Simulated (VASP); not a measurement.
Output of a VASP run:

OUTCAR:
```
 ion  position               nearest neighbor table
   1  0.000  0.000  0.000-   2 2.72   2 2.72   2 2.72   2 2.72   2 2.72   2 2.72
   2  0.500  0.500  0.500-   1 2.72   1 2.72   1 2.72   1 2.72   1 2.72   1 2.72
  LATTYP: Found a face centered cubic cell.
 ALAT       =     5.4469491012
 Subroutine PRICEL returns:
 Original cell was already a primitive cell.
 Subroutine GETGRP returns: Found 48 space group operations
The static configuration has the point symmetry O_h .
The dynamic configuration has the point symmetry O_h .
 Subroutine INISYM returns: Found 48 space group operations
 Subroutine IBZKPT returns following result:
 Found     35 irreducible k-points:

 Following reciprocal coordinates:
            Coordinates               Weight
  0.000000  0.000000  0.000000      1.000000
  0.111111  0.000000  0.000000      8.000000
  0.222222  0.000000  0.000000      8.000000
  0.333333  0.000000  0.000000      8.000000
  0.444444  0.000000  0.000000      8.000000
  0.111111  0.111111  0.000000      6.000000
  0.222222  0.111111  0.000000     24.000000
  0.333333  0.111111  0.000000     24.000000
  0.444444  0.111111  0.000000     24.000000
 -0.444444  0.111111  0.000000     24.000000
 -0.333333  0.111111  0.000000     24.000000
 -0.222222  0.111111  0.000000     24.000000
 -0.111111  0.111111  0.000000     12.000000
  0.222222  0.222222  0.000000      6.000000
  0.333333  0.222222  0.000000     24.000000
  0.444444  0.222222  0.000000     24.000000
 -0.444444  0.222222  0.000000     24.000000
 -0.333333  0.222222  0.000000     24.000000
 -0.222222  0.222222  0.000000     12.000000
  0.333333  0.333333  0.000000      6.000000
  0.444444  0.333333  0.000000     24.000000
 -0.444444  0.333333  0.000000     24.000000
 -0.333333  0.333333  0.000000     12.000000
  0.444444  0.444444  0.000000      6.000000
 -0.444444  0.444444  0.000000     12.000000
  0.333333  0.222222  0.111111     24.000000
  0.444444  0.222222  0.111111     48.000000
 -0.444444  0.222222  0.111111     48.000000
  0.444444  0.333333  0.111111     24.000000
 -0.444444  0.333333  0.111111     48.000000
 -0.333333  0.333333  0.111111     48.000000
 -0.222222  0.333333  0.111111     24.000000
 -0.444444  0.444444  0.111111     24.000000
 -0.333333  0.444444  0.111111     24.000000
 -0.333333  0.444444  0.222222     24.000000
   k-points           NKPTS =     35   k-points in BZ     NKDIM =     35   number of bands    NBANDS=      8
   number of dos      NEDOS =    601   number of ions     NIONS =      2
   total plane-waves  NPLWV =  21952
   dimension x,y,z NGX =    28 NGY =   28 NGZ =   28
   dimension x,y,z NGXF=    56 NGYF=   56 NGZF=   56
   ions per type =               1   1
   PREC   = accura    normal or accurate (medium, high low for compatibility)
   ISTART =      0    job   : 0-new  1-cont  2-samecut
   ICHARG =      2    charge: 1-file 2-atom 10-const
   ISPIN  =      1    spin polarized calculation?
   LNONCOLLINEAR =      F non collinear calculations
   LSORBIT =      F    spin-orbit coupling
   INIWAV =      1    electr: 0-lowe 1-rand  2-diag
   ENCUT  =  400.0 eV  29.40 Ry    5.42 a.u.   6.28  6.28  6.28*2*pi/ulx,y,z
   NELM   =    100;   NELMIN=  2; NELMDL= -5     # of ELM steps
   EDIFF  = 0.1E-06   stopping-criterion for ELM
   LREAL  =      F    real-space projection
   NLSPLINE    = F    spline interpolate recip. space projectors
   LMAXMIX     =    4 max onsite mixed and CHGCAR
   VOSKOWN=      0    Vosko Wilk Nusair interpolation
   EDIFFG = 0.1E-05   stopping-criterion for IOM
   NSW    =      0    number of steps for IOM
   NBLOCK =      1;   KBLOCK =      1    inner block; outer block
   IBRION =     -1    ionic relax: 0-MD 1-quasi-New 2-CG
   NFREE  =      0    steps in history (QN), initial steepest desc. (CG)
   ISIF   =      2    stress and relaxation
   ISYM   =      2    0-nonsym 1-usesym 2-fastsym
   TEIN   =    0.0    initial temperature
   TEBEG  =    0.0;   TEEND  =   0.0 temperature during run
...
```

**OSZICAR**
```
       N       E                     dE             d eps       ncg     rms          rms(c)
DAV:   1     0.574965866134E+01    0.57497E+01   -0.32098E+03   584   0.660E+02
DAV:   2    -0.215906033469E+02   -0.27340E+02   -0.26688E+02   712   0.978E+01
DAV:   3    -0.224600465813E+02   -0.86944E+00   -0.86944E+00   680   0.238E+01
DAV:   4    -0.224627018306E+02   -0.26552E-02   -0.26552E-02   880   0.146E+00
DAV:   5    -0.224627043883E+02   -0.25577E-05   -0.25577E-05   696   0.383E-02    0.340E+00
DAV:   6    -0.210969350953E+02    0.13658E+01   -0.96544E-01   680   0.673E+00    0.254E+00
DAV:   7    -0.209117706214E+02    0.18516E+00   -0.44319E-01   584   0.358E+00    0.762E-01
DAV:   8    -0.210810413771E+02   -0.16927E+00   -0.24497E-01   664   0.393E+00    0.652E-01
DAV:   9    -0.210705321832E+02    0.10509E-01   -0.51339E-02   576   0.203E+00    0.161E-01
DAV:  10    -0.210708588347E+02   -0.32665E-03   -0.18817E-04   864   0.143E-01    0.166E-01
DAV:  11    -0.211226843831E+02   -0.51826E-01   -0.16342E-02   600   0.117E+00    0.148E-01
DAV:  12    -0.211303098468E+02   -0.76255E-02   -0.56088E-03   648   0.885E-01    0.143E-01
DAV:  13    -0.211312918790E+02   -0.98203E-03   -0.10761E-03   584   0.233E-01    0.209E-01
DAV:  14    -0.211312701269E+02    0.21752E-04   -0.46538E-04   592   0.192E-01    0.224E-01
DAV:  15    -0.211313262600E+02   -0.56133E-04   -0.35210E-05   576   0.694E-02    0.225E-01
DAV:  16    -0.211313132309E+02    0.13029E-04   -0.14399E-06   816   0.164E-02    0.227E-01
DAV:  17    -0.211313113024E+02    0.19285E-05   -0.74256E-06   560   0.323E-02    0.234E-01
DAV:  18    -0.211313081247E+02    0.31777E-05   -0.53118E-07   640   0.904E-03    0.236E-01
DAV:  19    -0.211313796648E+02   -0.71540E-04   -0.56335E-05   560   0.788E-02    0.160E-01
DAV:  20    -0.211313948695E+02   -0.15205E-04   -0.56890E-05   568   0.743E-02    0.104E-01
DAV:  21    -0.211314099696E+02   -0.15100E-04   -0.23395E-05   600   0.527E-02    0.545E-02
DAV:  22    -0.211314197653E+02   -0.97957E-05   -0.76161E-06   592   0.321E-02    0.256E-02
DAV:  23    -0.211314190408E+02    0.72458E-06   -0.29654E-06   624   0.221E-02    0.644E-03
DAV:  24    -0.211314205426E+02   -0.15018E-05   -0.44511E-07   600   0.868E-03    0.122E-03
DAV:  25    -0.211314193004E+02    0.12422E-05   -0.93934E-08   608   0.386E-03    0.461E-04
DAV:  26    -0.211314200401E+02   -0.73972E-06   -0.40825E-08   304   0.218E-03    0.736E-05
DAV:  27    -0.211314194301E+02    0.61009E-06   -0.17132E-08   280   0.176E-03    0.580E-05
DAV:  28    -0.211314195070E+02   -0.76941E-07   -0.93818E-10   280   0.339E-04
   1 F= -.21131420E+02 E0= -.21131420E+02  d E =0.000000E+00
       N       E                     dE             ncg
       N       E                     dE             ncg
```

File OUTCAR:
```
------------------------ aborting loop because EDIFF is reached ----------------------------------------
  FORCE on cell =-STRESS in cart. coord.  units (eV):
  Direction    XX          YY          ZZ          XY          YZ          ZX
  --------------------------------------------------------------------------------------
  Total        0.0172293      0.0172293      0.0172293     -0.0000000      0.0000000      0.0000000
  in kB        0.6832484      0.6832484      0.6832484     -0.0000000      0.0000000      0.0000000
  external PRESSURE =       0.6832484 kB  Pullay stress =       0.0000000 kB
  volume of cell :       40.40
      direct lattice vectors                 reciprocal lattice vectors
     0.000000000  2.723474551  2.723474551    -0.183589011  0.183589011  0.183589011
     2.723474551  0.000000000  2.723474551     0.183589011 -0.183589011  0.183589011
     2.723474551  2.723474551  0.000000000     0.183589011  0.183589011 -0.183589011
 POSITION                                       TOTAL-FORCE (eV/Angst)
 -----------------------------------------------------------------------------------
      0.00000      0.00000      0.00000         0.000000     -0.000000      0.000000
      2.72347      2.72347      2.72347        -0.000000      0.000000     -0.000000
 -----------------------------------------------------------------------------------
    total drift:                                0.000000      0.000000      0.000000
  FREE ENERGIE OF THE ION-ELECTRON SYSTEM (eV)
  ---------------------------------------------------
  free  energy   TOTEN  =       -21.1314195070 eV

  energy  without entropy=      -21.1314195070  energy(sigma->0) =      -21.13141951

 total charge

# of ion       s       p       d       tot
------------------------------------------
    1        0.128   0.117   0.032   0.277
    2        1.426   2.570   0.011   4.007
--------------------------------------------------
tot          1.554   2.687   0.043   4.285
```
(Selected blocks of OUTCAR.)

POSCAR:
```
MgSe
1
   -0.0000000000     2.7234745506     2.7234745506
    2.7234745506     0.0000000000     2.7234745506
    2.7234745506     2.7234745506     0.0000000000
Mg Se
1 1
Direct
  0.0000000000   0.0000000000   0.0000000000
  0.5000000000   0.5000000000   0.5000000000
```

### Question
Reconstruct the remaining input files.

### Answer
Several could match; the one computed here: the input of the run itself, r2SCAN+rVV10, plane waves, VASP's PBE PAW potentials (set 64).

### KPOINTS
```
Automatic mesh
0
Gamma
9 9 9
0 0 0
```

### INCAR
```
SYSTEM = MgSe
PREC = Accurate; ENCUT = 400; LREAL = F
LASPH = T
EDIFF = 1E-7; NELM = 100; ALGO = Normal
LMAXMIX = 4; LMIXTAU = T
ISMEAR = -5
METAGGA = R2SCAN; LUSE_VDW = T; BPARAM = 11.95
CPARAM = 0.0093
ISIF = 2
LWAVE = F; LCHARG = F; LORBIT = 11
NEDOS = 601
```

**KPOINTS_OPT**
```
k-points along high-symmetry lines
10
Line-mode
Reciprocal
  0.000000   0.000000   0.000000 ! GAMMA
  0.500000   0.000000   0.500000 ! X

  0.500000   0.000000   0.500000 ! X
  0.625000   0.250000   0.625000 ! U

  0.375000   0.375000   0.750000 ! K
  0.000000   0.000000   0.000000 ! GAMMA

  0.000000   0.000000   0.000000 ! GAMMA
  0.500000   0.500000   0.500000 ! L

  0.500000   0.500000   0.500000 ! L
  0.500000   0.250000   0.750000 ! W

  0.500000   0.250000   0.750000 ! W
  0.500000   0.000000   0.500000 ! X
```

POTCAR, in this order: Mg Se (PBE.64 set). Program: vasp_std.

The structure comes from a measured MgSe entry (Fm-3m) of the Crystallography Open Database, whose conditions weren't checked. It was relaxed first.
